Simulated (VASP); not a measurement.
# CH₂IF: harmonic vibrations of a molecule

CH₂IF, molecule in box, 5 atoms in the cell. RevPBE with D3(BJ), harmonic vibrations; PAW potentials F, C, I, H (PBE set).

## Input

INCAR.step1:
```
SYSTEM = H2CIF
PREC = Accurate
ENCUT = 400
EDIFF = 1E-8
ISMEAR = 0
SIGMA = 0.01
ISYM = 0
LREAL = .FALSE.
LASPH = .TRUE.
NELM = 100
ALGO = Normal
LWAVE = .FALSE.
LCHARG = .FALSE.
GGA = RE
IVDW = 12
IBRION = 2
NSW = 60
ISIF = 2
EDIFFG = -0.002
POTIM = 0.5
```

INCAR.step2, as INCAR.step1 but for:
```
- IBRION = 2
- NSW = 60
- ISIF = 2
- EDIFFG = -0.002
- POTIM = 0.5
+ IBRION = 5
+ NFREE = 2
+ POTIM = 0.015
+ NSW = 1
```

KPOINTS:
```
k-points
0
Gamma
  1 1 1
```

POSCAR.step1:
```
H2CIF
1.0
   12.0000000000      0.0000000000      0.0000000000
    0.0000000000     11.0000000000      0.0000000000
    0.0000000000      0.0000000000     12.0000000000
F C I H
1 1 1 2
Direct
    0.6189416700      0.5847681800      0.4753750000
    0.5326333300      0.5097681800      0.4986166700
    0.3832250000      0.5699500000      0.4179833300
    0.5499250000      0.4190500000      0.4669000000
    0.5156916700      0.5104863600      0.5876833300
```

Commands (each step's output is kept before the next begins):
```
cat potpaw_PBE.64/F/POTCAR potpaw_PBE.64/C/POTCAR potpaw_PBE.64/I/POTCAR potpaw_PBE.64/H/POTCAR > POTCAR
cp INCAR.step1 INCAR
cp POSCAR.step1 POSCAR
mpirun -np 4 vasp_gam > vasp.out
cp CONTCAR POSCAR
cp INCAR.step2 INCAR
mpirun -np 4 vasp_gam > vasp.out
```

## Result

- Vibrations (cm⁻¹; a negative value is imaginary): 3110, 3023, 1430, 1242, 1194, 1010, 834, 542, 255
- Zero-point energy (eV): 0.784
- Translations and rotations, which should read zero (cm⁻¹): -33, -10, -2, 2, 8, 22
- Vibrational entropy at 298 K (meV/K): 0.113
- Displaced cells: 30
- Ionic steps, all stages: 50
- Electronic steps, all stages: 865

VASP 6.6.1 took 1396 s on 4 cores (AMD EPYC 7R13 (Zen 3)), a shared host.
